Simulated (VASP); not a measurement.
A cell of AuZn (CsCl type) near equilibrium:

```xyz
2
Lattice="3.1831 0.0000 0.0000 0.0000 3.1831 0.0000 0.0000 0.0000 3.1831" Properties=species:S:1:pos:R:3 pbc="T T T"
Zn     1.5915     1.5915     1.5915
Au     0.0000     0.0000     0.0000
```

Calculation: PBE GGA, VASP's PBE PAW potentials (set 64) (plane waves; VASP 6.6.1).

```json
[
 {"run": "as it is", "ΔE (meV/atom)": "0.0", "σxx": "0.23", "σyy": "0.23", "σzz": "0.23", "largest shear component, with its sign (GPa)": "0.00", "largest force (eV/Å)": "0.000"},
 {"run": "after one change", "ΔE (meV/atom)": "0.5", "σxx": "0.28", "σyy": "0.28", "σzz": "0.24", "largest shear component, with its sign (GPa)": "0.00", "largest force (eV/Å)": "0.076"}
]
```
Stress is in GPa, positive when the cell is compressed.

### Question
What was changed between the two runs?
A. isotropic strain of -4.0 %
B. atom 1 (Zn) moved by 0.200 Å along y
C. atom 2 (Au) moved by 0.150 Å along x
D. atom 1 (Zn) moved by 0.025 Å along z

### Answer
D, atom 1 (Zn) moved by 0.025 Å along z

The compound is AuZn in the CsCl type structure. The electron count is odd and the run is not spin-polarised, which forces a metal.
